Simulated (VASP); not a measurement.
# FeC17: core-level shifts, part 3 of 4

Which atoms of FeC17 bind their core electrons more tightly, and does the hole change the order?

VASP 6.6.1, plane waves and PAW; the level of theory is named at each step.

So far. Step 2 (Relaxation): At PBEsol, with these data sets, the largest force is down to 0.049 eV/Å.

**3. Initial state**

This step: PBEsol, zero-moment start; plane waves and PAW (Fe, C) (VASP 6.6.1).

The cell without a hole gives, with ICORELEVEL = 1, the Kohn-Sham core levels of the initial state.

INCAR reads:

```
SYSTEM = FeC17
PREC = Normal
ENCUT = 400
EDIFF = 1E-05
NELM = 120
ISMEAR = 0
SIGMA = 0.1
LREAL = Auto
ALGO = Fast
GGA = PS
NBANDS = 65
ISPIN = 2
MAGMOM = 0 0 0 0 0 0 0 0 0 0 0 0 0 0 0 0 0 0
LASPH = .TRUE.
LMAXMIX = 4
LORBIT = 11
LWAVE = .FALSE.
LCHARG = .FALSE.
NCORE = 8
ICORELEVEL = 1
ISIF = 0
LVHAR = .TRUE.
```

POSCAR reads:

```
FeC17
1.0
    7.4010000000      0.0000000000      0.0000000000
   -3.7005000000      6.4094540134      0.0000000000
    0.0000000000      0.0000000000     14.6346472873
Fe C
1 17
Direct
    0.7770303874      0.8878330653      0.5526151297
    0.2218599574      0.1101242649      0.4770815471
    0.2211383851      0.7761138173      0.4729073631
    0.4415902104      0.8876567355      0.4786711521
    0.8943966974      0.1226189135      0.4922180168
    0.1121007156      0.8876028040      0.4784010631
    0.7770008788      0.2230784578      0.4786333773
    0.7769706247      0.5524956176      0.4783195577
    0.5423088305      0.7704582574      0.4921321316
    0.4435987946      0.2209988923      0.4731842161
    0.2213822829      0.4436493340      0.4729825883
    0.1103351796      0.5543796120      0.4723085360
    0.4418077550      0.5525911344      0.4783876258
    0.5544768051      0.4427634972      0.4768573750
    0.8884758651      0.4435494995      0.4728540630
    0.8941823940      0.7703737003      0.4920585971
    0.1122953099      0.2231106131      0.4784876720
    0.5544906004      0.1101692268      0.4771637232
```

KPOINTS reads:

```
Automatic mesh
0
Gamma
3 3 1
0 0 0
```

The projector-augmented-wave data sets are Fe and C (PBE family, release 64).

Command:

```console
$ mpirun -np 8 vasp_std
```

What it wrote:

```text
[banner, memory and clock lines left out]
running    8 mpi-ranks, on    1 nodes
 distrk:  each k-point on    8 cores,    1 groups
 distr:  one band on    8 cores,    1 groups

 POSCAR found type information on POSCAR FeC
 POSCAR found :  2 types and      18 ions
 [... a notice as in an earlier step ...]

 [... a notice as in an earlier step ...]

 LDA part: xc-table for (Slater+PW92), standard interpolation
 POSCAR, INCAR and KPOINTS ok, starting setup
 FFT: planning ... GRIDC
 FFT: planning ... GRID_SOFT
 FFT: planning ... GRID
 WAVECAR not read
 entering main loop
       N       E                     dE             d eps       ncg     rms          rms(c)
DAV:   1     0.577622222297E+03    0.57762E+03   -0.25067E+04  1316   0.740E+02
DAV:   2    -0.810509244690E+02   -0.65867E+03   -0.59644E+03  1875   0.221E+02
DAV:   3    -0.183564557983E+03   -0.10251E+03   -0.10056E+03  1712   0.923E+01
DAV:   4    -0.188042694317E+03   -0.44781E+01   -0.44566E+01  1959   0.277E+01
DAV:   5    -0.188129477306E+03   -0.86783E-01   -0.86466E-01  1824   0.281E+00    0.426E+01
RMM:   6    -0.251575017977E+03   -0.63446E+02   -0.34618E+02  1980   0.926E+01    0.170E+02
RMM:   7    -0.237154459854E+03    0.14421E+02   -0.33125E+01  1810   0.241E+01    0.111E+02
RMM:   8    -0.171186541066E+03    0.65968E+02   -0.52362E+01  1729   0.316E+01    0.171E+01
RMM:   9    -0.168125379086E+03    0.30612E+01   -0.69988E+00  1619   0.125E+01    0.824E+00
RMM:  10    -0.167577044116E+03    0.54833E+00   -0.58239E+00  1803   0.697E+00    0.770E+00
RMM:  11    -0.167452750677E+03    0.12429E+00   -0.13232E+00  1718   0.558E+00    0.537E+00
RMM:  12    -0.167246995040E+03    0.20576E+00   -0.31021E-01  1836   0.264E+00    0.150E+00
RMM:  13    -0.167231308965E+03    0.15686E-01   -0.69961E-02  1838   0.100E+00    0.500E-01
RMM:  14    -0.167227393710E+03    0.39153E-02   -0.23728E-02  1937   0.419E-01    0.241E-01
RMM:  15    -0.167226252646E+03    0.11411E-02   -0.62542E-03  1868   0.221E-01    0.400E-01
RMM:  16    -0.167224501229E+03    0.17514E-02   -0.51586E-03  1775   0.255E-01    0.328E-01
RMM:  17    -0.167223594857E+03    0.90637E-03   -0.28541E-03  1867   0.166E-01    0.132E-01
RMM:  18    -0.167226152009E+03   -0.25572E-02   -0.15150E-03  1868   0.110E-01    0.110E-01
RMM:  19    -0.167227499973E+03   -0.13480E-02   -0.43952E-04  1779   0.504E-02    0.779E-02
RMM:  20    -0.167229931914E+03   -0.24319E-02   -0.29200E-04  1788   0.447E-02    0.421E-02
RMM:  21    -0.167230729576E+03   -0.79766E-03   -0.12009E-04  1612   0.263E-02    0.386E-02
RMM:  22    -0.167230901367E+03   -0.17179E-03   -0.21452E-05  1471   0.160E-02    0.398E-02
RMM:  23    -0.167230782032E+03    0.11933E-03   -0.22133E-05  1466   0.191E-02    0.330E-02
RMM:  24    -0.167231084458E+03   -0.30243E-03   -0.37610E-05  1550   0.171E-02    0.292E-02
RMM:  25    -0.167231933050E+03   -0.84859E-03   -0.10727E-04  1659   0.228E-02    0.316E-02
RMM:  26    -0.167232131176E+03   -0.19813E-03   -0.12154E-05  1453   0.140E-02    0.169E-02
RMM:  27    -0.167232220380E+03   -0.89203E-04   -0.63544E-06  1420   0.822E-03    0.882E-03
RMM:  28    -0.167232307769E+03   -0.87390E-04   -0.59693E-06  1444   0.732E-03    0.742E-03
RMM:  29    -0.167232327907E+03   -0.20137E-04   -0.19016E-06  1313   0.503E-03    0.569E-03
RMM:  30    -0.167232337611E+03   -0.97043E-05   -0.10952E-06  1186   0.370E-03
   1 F= -.16723234E+03 E0= -.16722280E+03  d E =-.190795E-01  mag=     0.0002
```

Run time: 26 s. Hardware: 8 MPI ranks of Intel Xeon 6975P-C (Granite Rapids), shared host; peak memory 1.2 GiB; 3.4 min of CPU time.

OUTCAR, selected parts (step 3):

```text
The static configuration has the point symmetry C_1 .

 Found      5 irreducible k-points:

   k-points           NKPTS =      5   k-points in BZ     NKDIM =      5   number of bands    NBANDS=     65

   NELECT =      76.0000    total number of electrons

 the core state eigenenergies are
   1-  1s  -6993.1588  2s   -814.3607  2p   -693.0958  3s    -88.4959  3p    -54.6555

   2-  1s   -268.0869
   3-  1s   -267.9103
   4-  1s   -267.8217
   5-  1s   -267.7177
   6-  1s   -267.8225
   7-  1s   -267.8224
   8-  1s   -267.8207
   9-  1s   -267.7180
  10-  1s   -267.9562
  11-  1s   -267.9107
  12-  1s   -267.7171
  13-  1s   -267.8211
  14-  1s   -268.0856
  15-  1s   -267.9121
  16-  1s   -267.7186
  17-  1s   -267.8239
  18-  1s   -268.0871

 E-fermi :  -1.7874

 spin component 1
 k-point     1 :       0.0000    0.0000    0.0000
  band No.  band energies     occupation
    ...
     33      -4.7104      1.00000
     34      -4.7079      1.00000
     35      -2.9972      1.00000
     36      -2.9970      1.00000
     37      -2.4234      1.00000
     38      -1.7866      0.49517
     39      -1.1768      0.00000
     40      -1.1741      0.00000
     41      -0.5698      0.00000
     42       0.5675      0.00000
    ...

 k-point     2 :       0.3333    0.0000    0.0000
  band No.  band energies     occupation
    ...
     34      -4.4078      1.00000
     35      -3.7571      1.00000
     36      -3.5438      1.00000
     37      -2.3861      1.00000
     38      -2.2324      1.00000
     39      -1.6375      0.01701
     40      -0.0964      0.00000
     41      -0.0522      0.00000
     42       0.3049      0.00000
     43       0.4801      0.00000
    ...

 k-point     3 :       0.0000    0.3333    0.0000
  band No.  band energies     occupation
    ...
     34      -4.4086      1.00000
     35      -3.7566      1.00000
     36      -3.5438      1.00000
     37      -2.3865      1.00000
     38      -2.2328      1.00000
     39      -1.6380      0.01727
     40      -0.1006      0.00000
     41      -0.0499      0.00000
     42       0.3044      0.00000
     43       0.4820      0.00000
    ...

 k-point     4 :      -0.3333    0.3333    0.0000
  band No.  band energies     occupation
    ...
     34      -4.4082      1.00000
     35      -3.7569      1.00000
     36      -3.5438      1.00000
     37      -2.3857      1.00000
     38      -2.2330      1.00000
     39      -1.6374      0.01694
     40      -0.0964      0.00000
     41      -0.0525      0.00000
     42       0.3052      0.00000
     43       0.4804      0.00000
    ...

 POSITION                                       TOTAL-FORCE (eV/Angst)
 -----------------------------------------------------------------------------------
      2.46538      5.69053      8.08733         0.000902     -0.011130     -0.015546
      1.23447      0.70584      6.98192        -0.005264      0.008165     -0.024787
     -1.23536      4.97447      6.92083        -0.010437      0.006743      0.000351
     -0.01656      5.68940      7.00518         0.025246      0.000893     -0.016989
      6.16568      0.78592      7.20344         0.017948     -0.007884     -0.002746
     -2.45492      5.68905      7.00123        -0.011496      0.000321      0.019918
      4.92508      1.42981      7.00463         0.001611     -0.009029     -0.011092
      3.70585      3.54120      7.00004        -0.015192      0.017855      0.009526
      1.16255      4.93822      7.20218         0.013872     -0.000964      0.008890
      2.46527      1.41648      6.92488        -0.001599      0.005524      0.008229
     -0.00327      2.84355      6.92193        -0.033718     -0.025452     -0.024900
     -1.23489      3.55327      6.91207        -0.013943      0.003385      0.018965
      1.22496      3.54181      7.00103         0.011718      0.016255      0.012415
      2.46524      2.83787      6.97864        -0.000414     -0.002203      0.007328
      4.93425      2.84291      6.92005         0.031877      0.002162      0.001935
      3.76708      4.93767      7.20110         0.008476      0.011181     -0.007157
      0.00548      1.43002      7.00250        -0.004224     -0.015107      0.019457
      3.69610      0.70612      6.98312        -0.015362     -0.000715     -0.003796
 -----------------------------------------------------------------------------------
    total drift:                               -0.007443     -0.015079     -0.025319

  FREE ENERGIE OF THE ION-ELECTRON SYSTEM (eV)
  ---------------------------------------------------
  free  energy   TOTEN  =      -167.2323376110 eV

  energy  without entropy=     -167.2132581122  energy(sigma->0) =     -167.22279786

 total charge
# of ion       s       p       d       tot
------------------------------------------
    1        0.635   0.509   6.881   8.025
    2        0.864   1.773   0.000   2.637
    3        0.867   1.789   0.000   2.656
    4        0.864   1.798   0.000   2.662
    5        0.882   1.710   0.000   2.592
    6        0.864   1.797   0.000   2.661
    7        0.864   1.797   0.000   2.662
    8        0.864   1.798   0.000   2.662
    9        0.882   1.710   0.000   2.592
   10        0.862   1.793   0.000   2.655
   11        0.867   1.789   0.000   2.656
   12        0.859   1.803   0.000   2.662
   13        0.864   1.798   0.000   2.662
   14        0.864   1.774   0.000   2.638
   15        0.867   1.789   0.000   2.656
   16        0.882   1.710   0.000   2.592
   17        0.864   1.797   0.000   2.661
   18        0.864   1.773   0.000   2.637
--------------------------------------------------
tot         15.381  30.706   6.881  52.967

 magnetization (x)
# of ion       s       p       d       tot
------------------------------------------
    1        0.000   0.000   0.000   0.000
    2       -0.000  -0.000   0.000  -0.000
    3       -0.000  -0.000   0.000  -0.000
    4        0.000   0.000   0.000   0.000
    5       -0.000  -0.000   0.000  -0.000
    6        0.000   0.000   0.000   0.000
    7        0.000   0.000   0.000   0.000
    8        0.000   0.000   0.000   0.000
    9       -0.000  -0.000   0.000  -0.000
   10        0.000   0.000   0.000   0.000
   11       -0.000  -0.000   0.000  -0.000
   12        0.000  -0.000   0.000   0.000
   13        0.000   0.000   0.000   0.000
   14       -0.000  -0.000   0.000  -0.000
   15       -0.000  -0.000   0.000  -0.000
   16       -0.000  -0.000   0.000  -0.000
   17        0.000   0.000   0.000   0.000
   18       -0.000  -0.000   0.000  -0.000
--------------------------------------------------
tot          0.000   0.000   0.000   0.000

[... 6 parts as in an earlier step ...]

[... 7 further parts left out ...]
```

This run allows spin, but its moments start at zero, where symmetry between the spins tends to hold them, although Fe can carry a moment. These are scalar-relativistic Kohn-Sham levels of the ground state, with no core hole, so they are not binding energies.

Numbers from this step:

* free energy (TOTEN): -167.2323 eV
* energy at zero smearing: -167.2228 eV

The two shallowest core shells; atoms whose shallowest level rounds to another's at 0.01 eV are left out. Core levels, by row:

| atom | shell | level below the valence-band top (eV) |
| --- | --- | --- |
| Fe1 | 3s | 86.71 |
| Fe1 | 3p | 52.87 |
| C2 | 1s | 266.3 |
| C3 | 1s | 266.1 |
| C4 | 1s | 266 |
| C5 | 1s | 265.9 |
| C8 | 1s | 266 |
| C10 | 1s | 266.2 |

(Part 3 of 4 ends here.)

[Lines on the potential files, build, host, timing and source positions are cut from VASP's logs without a mark.]

[Logs are printed without paths, hosts, clocks, repeated set-up lines and the standing remarks that a program may print on its own settings, such as how far it seeks lower states.]

[Hosts, paths, dates, database ids (printed as entryN), source tags and the programs' standing remarks are cut or masked in the printed files.]
